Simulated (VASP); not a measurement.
Si on the C site in a 216-atom supercell of C (diamond). These are PBE GGA, VASP's PBE PAW potentials (set 64) (plane waves; VASP 6.6.1) values and carry that method's errors. Run with PREC = Normal, LREAL = Auto, EDIFF = 1E-5, 400 eV cut-off, 1×1×1 Γ-centred mesh, Gaussian smearing of 0.050 eV, potentials C Si.

The supercell is sampled at Γ alone, which is coarse: total energies, pressure and levels can be off, energies of defects by several tenths of an eV.

The cell is small, and no image-charge or alignment corrections are applied, so charged states are rough. Cells without a magnetic element ran without spin where the electron count is even or the host is a metal, so triplet states are missed.

```tsv
charge q	E(defect, q) − E(host) (eV)
+1	-1.904
0	7.920
-1	21.732
```

In the host supercell the valence-band maximum lies at 9.679 eV and the gap is 4.12 eV.

Q: With the elements' solids or diatomic molecules as reservoirs, the host's own from the same supercell (μ(Si) = -5.425 eV, μ(C) = -9.089 eV), what is the formation energy of the neutral defect?

A: E_f = 7.920 − (-5.425) + (-9.089) = 4.26 eV.

Q: Where do the levels between neighbouring charge states lie, counted from the valence-band maximum?

A: With ε(q/q−1) = E(q−1) − E(q) − E_VBM: ε(+1/0) = 0.14 eV, too near the valence-band edge to count as a defect level in an uncorrected cell: the unpaired spin of the +1 state is spread over the whole supercell, as for a hole in the host's band; ε(0/-1) = 4.13 eV, at or beyond a band edge, where the carrier sits in the host's band. Further states are not part of this set, so this doesn't settle which are stable.

Runs of the series that failed, ran out of time, didn't relax or are held back are left out.

The neutral defect and the host ran without spin polarisation; the charged cells ran with it, held at one unpaired electron.
